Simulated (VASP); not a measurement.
OSZICAR of a VASP run on MnSb (relaxed from the CsCl type structure, space group Pm-3m):

### OSZICAR
```
       N       E                     dE             d eps       ncg     rms          rms(c)
DAV:   1     0.604862722619E+02    0.60486E+02   -0.89415E+03  5784   0.977E+02
DAV:   2    -0.406342043093E+02   -0.10112E+03   -0.97145E+02  5411   0.265E+02
DAV:   3    -0.436660775715E+02   -0.30319E+01   -0.30147E+01  6167   0.537E+01
DAV:   4    -0.437067795876E+02   -0.40702E-01   -0.40787E-01  5699   0.622E+00
DAV:   5    -0.437080987893E+02   -0.13192E-02   -0.13199E-02  6322   0.108E+00    0.925E+00
DAV:   6    -0.408708486264E+02    0.28373E+01   -0.14993E+01  5226   0.542E+01    0.149E+01
DAV:   7    -0.400531525581E+02    0.81770E+00   -0.35061E+00  5140   0.286E+01    0.486E+00
DAV:   8    -0.401553858439E+02   -0.10223E+00   -0.24477E-01  5475   0.423E+00    0.289E+00
DAV:   9    -0.401390126648E+02    0.16373E-01   -0.11058E-01  5316   0.318E+00    0.176E+00
DAV:  10    -0.401671397210E+02   -0.28127E-01   -0.31676E-02  5383   0.193E+00    0.423E-01
DAV:  11    -0.401679099546E+02   -0.77023E-03   -0.29383E-03  5453   0.392E-01    0.210E-01
DAV:  12    -0.401682497828E+02   -0.33983E-03   -0.16146E-03  5208   0.376E-01    0.598E-02
DAV:  13    -0.401683896928E+02   -0.13991E-03   -0.33969E-04  5467   0.138E-01    0.311E-02
DAV:  14    -0.401684648655E+02   -0.75173E-04   -0.82545E-05  5621   0.722E-02    0.190E-02
DAV:  15    -0.401684231117E+02    0.41754E-04   -0.46842E-05  5292   0.603E-02    0.123E-02
DAV:  16    -0.401684300338E+02   -0.69222E-05   -0.98268E-06  5593   0.256E-02    0.264E-03
DAV:  17    -0.401684309600E+02   -0.92613E-06   -0.35489E-07  5796   0.499E-03    0.121E-03
DAV:  18    -0.401684308691E+02    0.90897E-07   -0.37455E-08  3462   0.153E-03
   1 F= -.40168431E+02 E0= -.40168431E+02  d E =0.000000E+00  mag=     3.9293
       N       E                     dE             ncg
```

Problem. Which electronic solver shows in the log?

Solution. It is blocked Davidson (ALGO = Normal, or the opening steps of other solvers). The INCAR had ALGO = Normal.

Problem. How was spin treated?

Solution. Collinear spin (ISPIN = 2): the summary line carries one mag value, 3.93 μB in the cell.

Problem. Can the final energy be trusted as converged?

Solution. The calculation finished and met its thresholds. It stopped with EDIFF = 1E-7, NELM = 100 (r2SCAN meta-GGA, plane waves, VASP's PBE PAW potentials (set 64)).

The structure was generated: MnSb was put into the CsCl type type (Pm-3m), which need not be its known phase. It was relaxed first, which changed the volume by -9 %.
